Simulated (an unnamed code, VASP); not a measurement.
# Si26HC27 (V_Si-H) in two plane-wave programs

Wanted: the spread between two codes on one cell, functional and k mesh. The cell is taken from a series of runs on this material, whose earlier steps may have relaxed, scaled, displaced or heated it; both programs get it as it stands.

Main program and level: unnamed code; plane waves, with VASP 6.6.1 beside it; r2SCAN.

### 1. Set-up

The cell holds 54 atoms: 26 Si, 27 C and 1 H. Its edges and angles: a = 9.242 Å, b = 9.242 Å, c = 9.242 Å, α = 60.0°, β = 60.0°, γ = 60.0°. It derives from SiC (SiC (F-43m)). Nearest the centre at fractional (0.333, 0.667, 0.667): H54 at 0.85 Å, C41 at 1.95 Å, C44 at 2.12 Å, C35 at 2.14 Å, C43 at 2.14 Å, Si13 at 3.08 Å, Si23 at 3.09 Å, Si16 at 3.09 Å.

Structure file:

```
Si C H
1.0
     0.00000    6.53489    6.53489
     6.53489    0.00000    6.53489
     6.53489    6.53489    0.00000
Si C H
26 27 1
Cartesian
  13.0649 6.5357 6.5322
  8.7060 2.1770 6.5321
  4.3657 4.3435 0.0257
  8.7057 6.5356 2.1738
  4.3510 2.1808 2.1772
  6.5269 4.3563 2.1767
  4.3566 0.0370 4.3425
  6.5240 2.1828 4.3498
  8.6736 4.3493 4.3398
  13.0658 8.7102 8.7104
  2.1994 4.3430 2.1922
  4.3623 6.5117 2.1883
  2.1792 2.1803 4.3541
  4.3505 4.3562 4.3528
  6.5267 6.5294 4.3527
  4.3549 2.1902 6.5024
  6.5138 4.3491 6.4990
  6.5329 10.8920 4.3593
  8.7061 6.5358 10.8909
  10.8842 8.7104 10.8918
  8.7058 10.8937 6.5319
  4.3476 6.5356 6.5317
  6.5277 8.7156 6.5402
  10.8777 10.8958 8.7039
  6.5161 6.5720 8.7177
  8.6767 8.7253 8.7157
  1.0816 1.0908 1.0855
  3.2613 3.2645 1.0875
  5.4430 5.4462 1.0878
  3.2584 1.0946 3.2614
  5.4380 3.2694 3.2640
  7.6130 5.4487 3.2618
  5.4426 1.0928 5.4413
  7.6153 3.2642 5.4412
  9.9424 5.2995 5.2969
  1.0789 3.2603 3.2724
  3.2616 5.4462 3.2689
  5.4454 7.6261 3.2716
  3.2591 3.2713 5.4392
  5.4356 5.4486 5.4389
  7.5841 7.6575 5.4104
  5.4385 3.2665 7.6280
  7.4696 5.2985 7.7691
  9.9341 7.7627 7.7599
  1.0818 5.4481 5.4427
  3.2594 7.6257 5.4424
  5.4458 9.7956 5.4401
  3.2593 5.4479 7.6202
  5.4352 7.6295 7.6194
  7.6132 9.8062 7.6200
  5.4387 5.4358 9.7998
  7.6154 7.6276 9.8032
  9.8015 9.8015 9.7994
  8.2212 7.0231 6.0485
```

### 2. The unnamed code: single point, r2SCAN

The unnamed code runs on its PAW soft_1 files.

With cell and atoms fixed, the geometry can't cause a difference; cores, projectors, grids and the points listed under the comparison can.

The input, input.yaml:

```yaml
crystal:
  checkpoint: "../qp1_M2.relax.run"
  host: checkpoint
basis:
  ecutwfc: 500
  xc_grid: 2
hamiltonian:
  xc: r2scan
  pseudopotentials: { kind: paw, paw: { folder: soft_1 } }
kpoints:
  mp_grid: { grid: [2, 2, 2], shift: [0.5, 0.5, 0.5] }
scf:
  occupations: { method: fixed }
  max_iter: 60
output:
  forces: true
  eigenvalues: true
  charged_corrections: { defect_position: [0.333333, 0.666667, 0.666667] }
checkpoint:
  read: "../qp1_M2.relax.run"
  write: "../qp1_M2.point_neutral.run"
  compress: false
  write_wavefunctions: false
  write_every: 100000
magnetization:
  spin_polarized: true
  initial_magnetization: 1
  spin_locking: { lock_magnetization: hard }
```

Run with:

```sh
> dft run input.yaml --threads 4 --pin off --max-ram 7536MiB --backend cpu --events-out ev --progress --plain --runs-dir out
```

Numbers of over 12 decimals in the logs are rounded to 6 here.

The log of the run:

```text
Warning: This run holds its total moment fixed (magnetization.spin_locking.lock_magnetization: hard) and mixes its density by anderson or broyden (scf.mixing.algorithm, typed or taken by auto). Slabs with a fixed moment have converged under broyden above another state at the same moment, at the default mixing steps and at smaller ones, and under scf.lower_state_search: standard, light or off a state that such a mixer [...]
checkpoint.read: the saved state was converged at a total charge of 1 e, and this run's is 0 e: a saved density that it takes is scaled to its electron count
crystal.checkpoint: the structure is that of <dir>, a `relax` run, at its step 6: its result, under r2scan at a charge of 1 e; 54 atoms read, 0 with a starting moment; this deck's charge is 0 e; crystal.structure_sha256 for this input is
Engine: dft, aarch64-unknown-linux-gnu
Pseudopotentials: kind: paw
Pseudopotential: Si, paw, valence charge 4, recommended cutoff 500 eV (meta_gga), soft_1/Si.paw
Pseudopotential: C, paw, valence charge 4, recommended cutoff 500 eV (meta_gga), soft_1/C.paw
Pseudopotential: H, paw, valence charge 1, recommended cutoff 500 eV (meta_gga), soft_1/H.paw
Functional definition: r2SCAN
  parameter k0 = 0.174
  parameter k1 = 0.065
  parameter a1 = 4.9479
  exchange = r2scan_x(k0 = k0, k1 = k1, a1 = a1)
  correlation = r2scan_c
Crystal: 54 atoms, lattice volume = 558.142 Å³
Basis set: ecut = 500 eV, 14163 PW (Γ), exchange–correlation on 144×144×144 points (8 copies of the dense FFT grid, shifted against one another)
Bands: 161, of which v1, the nominal top of the filled ones, is band 107 counted from 1 (106 counted from 0)
Symmetry: 1 space group operations
Space group: P1 (ITA 1), of the structure as read, at distance tolerance 8.2e-5 Å
Magnetic group: BNS 1.1 (UNI 1), of the structure as read, at distance tolerance 8.2e-5 Å
k-points: 4 of 8 (time reversal used)
Non-local potential: Si, projectors of the file, l = 0: 2, l = 1: 2, l = 2: 1
Non-local potential: C, projectors of the file, l = 0: 2, l = 1: 2, l = 2: 1
Non-local potential: H, projectors of the file, l = 0: 2, l = 1: 1
PAW form: soft (Blöchl's): semilocal exchange-correlation on the pseudo side does not see the compensation charge
PAW frozen core: Si, regenerated for the run's functional (the file was generated under x = pbe(κ = 0.804, μ = 0.219515), c = pbe(β = 0.066725))
PAW frozen core: C, regenerated for the run's functional (the file was generated under x = pbe(κ = 0.804, μ = 0.219515), c = pbe(β = 0.066725))
PAW one-centre angular grid: Si, 302 points (default); XC on 160 Gauss nodes
PAW one-centre angular grid: C, 302 points (default); XC on 219 of its mesh's 2255 points in the sphere
PAW one-centre angular grid: H, 302 points (default); XC on 160 Gauss nodes
Initial density: read from a saved state, or passed on in memory by an earlier SCF of this step, an earlier step, the calling program or the single point that the run made first
Starting moments: Σ|m| = 1 μB on 54 of 54 sites; this step starts from the density that it was given
Initial wavefunctions: those read from a saved state, or passed on in memory by an earlier step or the calling program
Functional: x = r2scan, c = r2scan; τ floored in thin density (d = 2e-4 eV/Å³)
iter 1 solved again at ethr=4.32e-4 eV; its pass at ethr=3.10e-3 eV (dr2=9.20e-1 eV) is discarded
SCF iter   1: F=—  HF=-23436.571743 eV  |F-HF|=—  |Δ(HF+E_count)|=         —  Δρ=6.25e-3 (↑2.12e-3 ↓6.25e-3)  dr2=9.01e-1  dr2_τ=5.69e-3  dr2_m=5.29e-2  M=1.000 μB ∫|m|=1.698 μB  β_m=0.60  ethr=4.32e-4  ⟨swp⟩=1.0  Hψ=3600  notcnv=0  defer=72
preconditioner: auto → Resta (q_TF=auto, 2.324 Å⁻¹)  ε∞=4.2  [insulator: Δε(μ)=0.128 eV  Ē_g=12.749 eV  n_scr=112 (ndim 8)  ℏωp=22.9 eV  f_vac=0.000  ε∞_Penn≈4.2]
spin=Collinear: Resta preconditioning applied to the charge; magnetization (m = ρ↑ − ρ↓) channel mixes plain (no charge-response kernel on spin).
SCF iter   2: F=—  HF=-23436.564244 eV  |F-HF|=—  |Δ(HF+E_count)|=   7.50e-3  Δρ=3.75e-3 (↑1.58e-3 ↓3.75e-3)  dr2=2.65e-1  dr2_τ=1.53e-3  dr2_m=2.50e-2  M=1.000 μB ∫|m|=1.472 μB  β_m=1.20  ethr=4.23e-4  ⟨swp⟩=2.9  Hψ=1212  notcnv=0  defer=111  κ⁻¹=1.0e0(r=1)
SCF iter   3: F=—  HF=-23436.618529 eV  |F-HF|=—  |Δ(HF+E_count)|=   5.43e-2  Δρ=1.21e-3 (↑1.15e-3 ↓1.21e-3)  dr2=4.75e-2  dr2_τ=2.58e-4  dr2_m=1.53e-3  M=1.000 μB ∫|m|=1.200 μB  β_m=1.20  ethr=1.24e-4  ⟨swp⟩=3.0  Hψ=1986  notcnv=0  defer=420  κ⁻¹=5.7e-2(r=2)
[...]
atom   5  Si    -0.17072183     0.11886636    -0.63193847
  atom   6  C      0.07559515    -0.07571713     0.10063851
  atom   7  Si     0.00120343     0.00530792     0.06836092
  atom   8  C      0.05082887     0.09354309    -0.06329475
  atom   9  Si    -0.09837143    -0.04276964    -0.09030134
  atom  10  C      0.00030609     0.00498872     0.00129344
  atom  11  Si     0.03624010     0.08716564    -0.07426437
  atom  12  C     -0.09242723    -0.03386928    -0.05931489
  atom  13  Si    -0.10197232    -0.70253189     0.17042944
  atom  14  C      0.06584832     0.11464811    -0.08073246
  atom  15  Si     0.10080949    -0.09278668     0.10950772
  atom  16  C     -0.11996940    -0.03151686    -0.08633969
  atom  17  Si     0.72619736     0.02623398     0.13765676
  atom  18  C     -0.23823160     0.27019204     0.27634409
  atom  19  Si    -0.12902387     0.11657776     0.11870799
  atom  20  C      0.27678823    -0.08506654     0.10391082
  atom  21  Si    -0.58063194     0.08064633    -0.14012986
  atom  22  C      0.09234513    -0.07741774     0.07263553
  atom  23  Si    -0.11407518     0.49775636    -0.12254941
  atom  24  C      0.08842667    -0.21705834     0.07297281
  atom  25  Si    -0.33751746    -0.05767331     0.00875587
  atom  26  C      0.05031952     0.07652723    -0.06130868
  atom  27  Si    -0.07284954     0.07814435     0.03329392
  atom  28  C     -0.05828871    -0.04330092    -0.06732804
[...]
atom  47  C     -0.07155627     0.06293620     0.03629546
  atom  48  Si     0.14214043    -0.17549786     0.24104365
  atom  49  C     -0.01337439     0.42226920    -0.02077941
  atom  50  Si     0.13321285    -0.66077115    -0.05531642
  atom  51  C     -0.09258172     0.09238769     0.04950784
  atom  52  Si     0.63471699    -0.10989009     0.00065755
  atom  53  C     -0.41318973     0.02362378    -0.05744337
  atom  54  H     -0.09513263     0.08506706    -0.10544591
  max |Σ_I F_I| component: 7.76e-3 eV/Å
--- Band table (eV; the first three rows and the last of 8) ---
  k-point 0 ↑: bands = [... 103 lower, 8.4670, 8.7220, 8.8018, 9.2541, 10.9511, 11.9539, 12.0033, 12.0110, ... 50 higher]
  k-point 1 ↑: bands = [... 103 lower, 8.3364, 8.5592, 8.7743, 9.2127, 10.4967, 11.3960, 12.5767, 12.6035, ... 50 higher]
  k-point 2 ↑: bands = [... 103 lower, 8.3114, 8.3820, 8.6595, 9.2414, 10.8167, 11.3755, 12.5289, 12.6194, ... 50 higher]
  k-point 3 ↓: bands = [... 103 lower, 8.4472, 8.6273, 9.0260, 10.2437, 11.1132, 11.4342, 12.5976, 12.6173, ... 50 higher]
```

Elapsed: 2.3 min, on 4 threads of Arm Neoverse V1, shared host; peak memory 2.8 GiB.

In the SCF lines HF is the Harris–Foulkes energy and dr2 the Hartree energy of the density residual, in eV; the loop may stop once dr2 is under the threshold and the program's other checks hold. Hψ counts applications of the Hamiltonian.

### 3. VASP: single point, r2SCAN

The same cell, functional and mesh now go to VASP, with its own data sets.

Lines of VASP's logs that name or quote its potential files are left out.

The input, INCAR:

```
SYSTEM = Si26HC27
PREC = Accurate
ENCUT = 580
EDIFF = 1E-06
NELM = 200
ISMEAR = 0
SIGMA = 0.01
LREAL = Auto
ALGO = Normal
METAGGA = R2SCAN
LASPH = .TRUE.
NBANDS = 144
ISPIN = 2
MAGMOM = -0 -0 -0 -0 -0 -0 -0 -0 -0 -0 0 -0 -0 -0 0 -0 0 -0 -0 -0 -0 0 0 -0 0 -0 0 0 0 0 0 0 0 0 0.4 -0.03 0 0.03 0 -0 0.01 0 -0.35 0.4 0 -0 0.03 -0 -0 0 0 -0 0.06 0
LORBIT = 11
LWAVE = .FALSE.
LCHARG = .FALSE.
ISIF = 2
ISYM = 0
NUPDOWN = 1
GGA_COMPAT = .FALSE.
LMIXTAU = .TRUE.
KPAR = 4
```

The input, POSCAR:

```
Si26HC27
1.0
    0.0000000000      6.5348887282      6.5348887282
    6.5348887282      0.0000000000      6.5348887282
    6.5348887282      6.5348887282      0.0000000000
Si C H
26 27 1
Direct
    0.0002334833      0.9993526519      0.9998981779
    0.0002359546      0.9993352635      0.3328959119
    0.0002673517      0.0036637925      0.6643996677
    0.0002814693      0.3323625028      0.9998292244
    0.0005353834      0.3326310771      0.3331742902
    0.0004702925      0.3326230041      0.6661498608
    0.0017471260      0.6627596809      0.0039104636
    0.0006604117      0.6649734830      0.3333624406
    0.0011916634      0.6629111489      0.6643624478
    0.3331951511      0.9997076801      0.9996771291
    0.3317426537      0.0037253899      0.3328390005
    0.3318871770      0.0029741218      0.6645640340
    0.3332309872      0.3330605467      0.0004137789
    0.3334723985      0.3326067314      0.3331314127
    0.3332412773      0.3328252923      0.6659140732
    0.3318910269      0.6631420610      0.0032674647
    0.3316245904      0.6628767457      0.3338928464
    0.6670582480      0.0000174434      0.9996844706
    0.6672299450      0.9993408633      0.3329020484
    0.6670388721      0.9996717778      0.6658737729
    0.6671728316      0.3323683991      0.9998382435
    0.6671682940      0.3323499717      0.3329403920
    0.6678073550      0.3330059584      0.6658920119
    0.6673402333      0.6645746088      0.9999857871
    0.6712917740      0.6627378811      0.3343828839
    0.6705774669      0.6631426585      0.6646077933
    0.0837624110      0.0823511188      0.0831636837
    0.0834576607      0.0829592897      0.4160957130
    0.0834766508      0.0829847985      0.7499338241
    0.0839837134      0.4150986711      0.0835150372
    0.0838133829      0.4156577492      0.4164879154
    0.0839731889      0.4151611130      0.7498193186
    0.0835104725      0.7491452661      0.0837083940
    0.0834014118      0.7492357578      0.4161010143
    0.0500381022      0.7605130207      0.7609152420
    0.4172832391      0.0834718628      0.0816264863
    0.4172619722      0.0829578542      0.4161427969
    0.4171647323      0.0834687921      0.7498104832
    0.4171061403      0.4152298072      0.0834874301
    0.4171433791      0.4151486617      0.4166280634
    0.4195771138      0.4083460075      0.7522036203
    0.4174532001      0.7498215754      0.0824025545
    0.4283162986      0.7605538974      0.3824786123
    0.4275927617      0.7598653773      0.7602994526
    0.7505080693      0.0823552379      0.0831867639
    0.7504911363      0.0823384326      0.4164315350
    0.7490539052      0.0834215357      0.7499140858
    0.7505014929      0.4155817355      0.0831698737
    0.7508666770      0.4150874318      0.4166345290
    0.7508193234      0.4152222187      0.7497788016
    0.7495890493      0.7500277454      0.0822289751
    0.7509955660      0.7491378191      0.4162118959
    0.7497764582      0.7497766050      0.7500967456
    0.3711228758      0.5544510949      0.7035894628
```

The input, KPOINTS:

```
Points of the shifted mesh
8
Reciprocal
 0.2500000000  0.2500000000  0.2500000000 1
 0.2500000000  0.2500000000  0.7500000000 1
 0.2500000000  0.7500000000  0.2500000000 1
 0.2500000000  0.7500000000  0.7500000000 1
 0.7500000000  0.2500000000  0.2500000000 1
 0.7500000000  0.2500000000  0.7500000000 1
 0.7500000000  0.7500000000  0.2500000000 1
 0.7500000000  0.7500000000  0.7500000000 1
```

The projector-augmented-wave data sets are Si, C and H (PBE family, release 64).

Run with:

```sh
> mpirun -np 8 vasp_std
```

The log of the run:

```text
[banner, memory and clock lines left out]
running    8 mpi-ranks, on    1 nodes
[...]
|                                                                             |
|           W    W    AA    RRRRR   N    N  II  N    N   GGGG   !!!           |
|           W    W   A  A   R    R  NN   N  II  NN   N  G    G  !!!           |
|           W    W  A    A  R    R  N N  N  II  N N  N  G       !!!           |
|           W WW W  AAAAAA  RRRRR   N  N N  II  N  N N  G  GGG   !            |
|           WW  WW  A    A  R   R   N   NN  II  N   NN  G    G                |
|           W    W  A    A  R    R  N    N  II  N    N   GGGG   !!!           |
|                                                                             |
|     For optimal performance we recommend to set                             |
|       NCORE = 2 up to number-of-cores-per-socket                            |
|     NCORE specifies how many cores store one orbital (NPAR=cpu/NCORE).      |
|     This setting can greatly improve the performance of VASP for DFT.       |
[...]
|                                                                             |
|     You enforced a specific xc type in the INCAR file but a different       |
|     [... a line on the potential file left out ...]
|     I HOPE YOU KNOW WHAT YOU ARE DOING!                                     |
|                                                                             |

 LDA part: xc-table for (None), standard interpolation
 POSCAR, INCAR and KPOINTS ok, starting setup
[...]
entering main loop
       N       E                     dE             d eps       ncg     rms          rms(c)
DAV:   1     0.604963867466E+03    0.60496E+03   -0.10722E+05  4608   0.150E+03
DAV:   2    -0.508825462399E+03   -0.11138E+04   -0.10556E+04  5648   0.255E+02
DAV:   3    -0.587336017797E+03   -0.78511E+02   -0.77578E+02  5512   0.633E+01
DAV:   4    -0.589182445236E+03   -0.18464E+01   -0.18380E+01  5616   0.105E+01
[...]
DAV:  20    -0.510822632101E+03   -0.28169E-05   -0.13062E-06  2816   0.369E-03    0.270E-03
DAV:  21    -0.510822633359E+03   -0.12584E-05   -0.36513E-07  2688   0.192E-03    0.115E-03
DAV:  22    -0.510822633287E+03    0.72396E-07   -0.82065E-08  2688   0.896E-04
   1 F= -.51082263E+03 E0= -.51082263E+03  d E =-.903204E-12  mag=     1.0000
```

From OUTCAR (step 3):

```text
  FREE ENERGIE OF THE ION-ELECTRON SYSTEM (eV)
  ---------------------------------------------------
  free  energy   TOTEN  =      -510.8226332867 eV

  energy  without entropy=     -510.8226332867  energy(sigma->0) =     -510.82263329

 magnetization (x)
# of ion       s       p       d       tot
------------------------------------------
    1       -0.000  -0.000   0.000  -0.001
    2       -0.000  -0.000   0.000  -0.000
    3       -0.004  -0.010   0.000  -0.013
    4       -0.000  -0.000   0.000  -0.000
    5       -0.000  -0.000   0.000  -0.000
    6       -0.000  -0.000   0.000  -0.001
    7       -0.004  -0.013   0.000  -0.018
    8       -0.000  -0.000   0.000  -0.000
    9       -0.003  -0.007   0.000  -0.010
   10       -0.000  -0.000   0.000  -0.000
   11        0.003   0.009   0.000   0.012
   12       -0.004  -0.009   0.000  -0.013
   13       -0.001  -0.005   0.000  -0.006
[...]
--------------------------------------------------
tot          0.040   0.462   0.000   0.502
```

The run ends at a pressure of 1.24 GPa, with forces up to 0.74 eV/Å.

### 4. Differences

Known differences besides the potentials themselves: VASP starts from the moments at which the unnamed code ended; VASP keeps PBE cores, the unnamed code makes them for the functional; fixed occupations in the unnamed code, narrow Gaussian smearing in VASP; the cutoff is 500 eV in the unnamed code and 580 eV in VASP (PREC = Accurate, projectors in real space); site moments are counted in spheres of each program's own size. Total energies have different zeros and are not compared.

Compared:

```
                             quantity  unnamed  VASP  difference
total moment, fixed by the input (μB)    1.00   1.00        0.00
                   moment on C35 (μB)    0.40   0.38       +0.03
                   moment on C44 (μB)    0.40   0.37       +0.02
                   moment on C43 (μB)   -0.35  -0.34       -0.02
                   moment on C53 (μB)    0.06   0.06       +0.01
```

Forces on 10 of the 54 atoms, those with the largest forces and the largest differences (eV/Å; atoms numbered as in POSCAR):

| atom | unnamed code x, y, z | VASP x, y, z |
| --- | --- | --- |
| Si3 | -0.171, 0.119, -0.632 | -0.168, 0.117, -0.627 |
| Si7 | -0.102, -0.703, 0.170 | -0.100, -0.699, 0.167 |
| Si9 | 0.726, 0.026, 0.138 | 0.723, 0.027, 0.137 |
| Si11 | -0.581, 0.081, -0.140 | -0.580, 0.082, -0.142 |
| Si17 | 0.196, 0.066, 0.544 | 0.194, 0.065, 0.548 |
| Si25 | 0.133, -0.661, -0.055 | 0.131, -0.663, -0.055 |
| Si26 | 0.635, -0.110, 0.001 | 0.630, -0.109, 0.000 |
| C35 | -0.238, 0.270, 0.276 | -0.233, 0.263, 0.271 |
| C41 | 0.114, -0.075, 0.105 | 0.075, -0.036, 0.066 |
| H54 | -0.095, 0.085, -0.105 | -0.058, 0.049, -0.069 |

The forces differ by 7.7 meV/Å r.m.s., which is 4.1 % of the r.m.s. force of 0.190 eV/Å (both taken over all components).

### 5. Summary of results

```
r.m.s. force difference (single point, r2SCAN) : 7.7 meV/Å
```

In words: The r.m.s. force difference is 7.7 meV/Å (single point, r2SCAN), within the 12 meV/Å picked in this series as the mark of a large difference. How closely two codes agree says nothing of how well the functional describes the real material.

[Lines on the potential files, build, host, timing and source positions are cut from VASP's logs without a mark.]

[Logs are printed without paths, hosts, clocks, repeated set-up lines and the standing remarks that a program may print on its own settings, such as how far it seeks lower states.]

[Hosts, paths, dates, database ids (printed as entryN), source tags and the programs' standing remarks are cut or masked in the printed files.]

[VASP runs that did not converge can be left out without a line of their own.]
